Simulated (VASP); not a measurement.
Method: SCAN meta-GGA, VASP's PBE PAW potentials (set 64) (plane waves; VASP).

Input for VASP

POSCAR:
```
TiN
1.0
  0.0000000000   2.1175000000   2.1175000000
  2.1175000000   0.0000000000   2.1175000000
  2.1175000000   2.1175000000   0.0000000000
Ti N
1 1
Cartesian
  0.0000000000   0.0000000000   0.0000000000
  2.1175000000   2.1175000000   2.1175000000
```

INCAR:
```
SYSTEM = TiN
PREC = Accurate; ENCUT = 520; LREAL = F
LASPH = T
EDIFF = 1E-6; NELM = 100; ALGO = Normal
LMAXMIX = 4; LMIXTAU = T
ISMEAR = 0; SIGMA = 0.05
METAGGA = SCAN
IBRION = 2; NSW = 60; ISIF = 3
EDIFFG = -0.01
LWAVE = F; LCHARG = F
```

**KPOINTS**
```
Automatic mesh
0
Gamma
10 10 10
0 0 0
```

POTCAR, in this order: Ti_sv N (PBE.64 set). Program: vasp_std.

Output of the run:

OUTCAR:
```
 ion  position               nearest neighbor table
   1  0.000  0.000  0.000-   2 2.12   2 2.12   2 2.12   2 2.12   2 2.12   2 2.12
   2  0.500  0.500  0.500-   1 2.12   1 2.12   1 2.12   1 2.12   1 2.12   1 2.12
  LATTYP: Found a face centered cubic cell.
 ALAT       =     4.2350000000
 Subroutine PRICEL returns:
 Original cell was already a primitive cell.
 Subroutine GETGRP returns: Found 48 space group operations
The static configuration has the point symmetry O_h .
The dynamic configuration has the point symmetry O_h .
 Subroutine INISYM returns: Found 48 space group operations
 Subroutine IBZKPT returns following result:
 Found     47 irreducible k-points:

 Following reciprocal coordinates:
            Coordinates               Weight
  0.000000  0.000000  0.000000      1.000000
  0.100000  0.000000  0.000000      8.000000
  0.200000  0.000000  0.000000      8.000000
  0.300000  0.000000  0.000000      8.000000
  0.400000  0.000000  0.000000      8.000000
  0.500000  0.000000  0.000000      4.000000
  0.100000  0.100000  0.000000      6.000000
  0.200000  0.100000  0.000000     24.000000
  0.300000  0.100000  0.000000     24.000000
...
```

File OSZICAR:
```
       N       E                     dE             d eps       ncg     rms          rms(c)
DAV:   1     0.137969887325E+03    0.13797E+03   -0.91489E+03  1128   0.172E+03
DAV:   2    -0.257146620552E+02   -0.16368E+03   -0.15645E+03  1220   0.432E+02
DAV:   3    -0.386459105430E+02   -0.12931E+02   -0.12520E+02  1364   0.120E+02
DAV:   4    -0.393758911001E+02   -0.72998E+00   -0.72859E+00  1624   0.267E+01
DAV:   5    -0.393916979294E+02   -0.15807E-01   -0.15804E-01  1424   0.352E+00    0.197E+01
DAV:   6    -0.283488388928E+02    0.11043E+02   -0.32145E+01  1516   0.894E+01    0.514E+00
DAV:   7    -0.293607077440E+02   -0.10119E+01   -0.38487E+00  1388   0.268E+01    0.472E+00
DAV:   8    -0.292291017892E+02    0.13161E+00   -0.13998E+00  1276   0.168E+01    0.255E+00
DAV:   9    -0.292486595128E+02   -0.19558E-01   -0.80490E-01  1216   0.117E+01    0.658E-01
DAV:  10    -0.293105287245E+02   -0.61869E-01   -0.16350E-01  1228   0.417E+00    0.412E-01
DAV:  11    -0.293116985651E+02   -0.11698E-02   -0.21164E-02  1188   0.197E+00    0.223E-01
DAV:  12    -0.293152676260E+02   -0.35691E-02   -0.11519E-03  1508   0.434E-01    0.114E-01
DAV:  13    -0.293150169129E+02    0.25071E-03   -0.23124E-04  1160   0.235E-01    0.796E-02
DAV:  14    -0.293157710162E+02   -0.75410E-03   -0.25854E-04  1128   0.259E-01    0.719E-03
DAV:  15    -0.293158229271E+02   -0.51911E-04   -0.22434E-04  1128   0.240E-01    0.925E-03
DAV:  16    -0.293157957882E+02    0.27139E-04   -0.16136E-05  1616   0.413E-02    0.466E-03
DAV:  17    -0.293157587963E+02    0.36992E-04   -0.15415E-06   768   0.164E-02    0.250E-03
DAV:  18    -0.293157907469E+02   -0.31951E-04   -0.27704E-06  1140   0.227E-02    0.171E-03
DAV:  19    -0.293157901302E+02    0.61670E-06   -0.41129E-07   572   0.116E-02
   1 F= -.29315790E+02 E0= -.29314725E+02  d E =-.293158E+02
```

File OUTCAR:
```
------------------------ aborting loop because EDIFF is reached ----------------------------------------
  FORCE on cell =-STRESS in cart. coord.  units (eV):
  Direction    XX          YY          ZZ          XY          YZ          ZX
  --------------------------------------------------------------------------------------
  Total        0.0192379      0.0192379      0.0192379      0.0000000     -0.0000000     -0.0000000
  in kB        1.6231818      1.6231818      1.6231818      0.0000000     -0.0000000     -0.0000000
  external PRESSURE =       1.6231818 kB  Pullay stress =       0.0000000 kB
  volume of cell :       18.99
      direct lattice vectors                 reciprocal lattice vectors
     0.000000000  2.117500000  2.117500000    -0.236127509  0.236127509  0.236127509
     2.117500000  0.000000000  2.117500000     0.236127509 -0.236127509  0.236127509
     2.117500000  2.117500000  0.000000000     0.236127509  0.236127509 -0.236127509
 POSITION                                       TOTAL-FORCE (eV/Angst)
 -----------------------------------------------------------------------------------
      0.00000      0.00000      0.00000        -0.000000      0.000000     -0.000000
      2.11750      2.11750      2.11750         0.000000     -0.000000      0.000000
 -----------------------------------------------------------------------------------
    total drift:                                0.000000     -0.000000     -0.000000
  FREE ENERGIE OF THE ION-ELECTRON SYSTEM (eV)
  ---------------------------------------------------
  free  energy   TOTEN  =       -29.3157901302 eV

  energy  without entropy=      -29.3136590610  energy(sigma->0) =      -29.31472460

 reached required accuracy - stopping structural energy minimisation
```
(Selected blocks of OUTCAR.)

The structure comes from a measured TiN entry (Fm-3m) of the Crystallography Open Database, whose conditions weren't checked. The cell was not relaxed at this level. The electron count is odd and the run is not spin-polarised, which forces a metal.
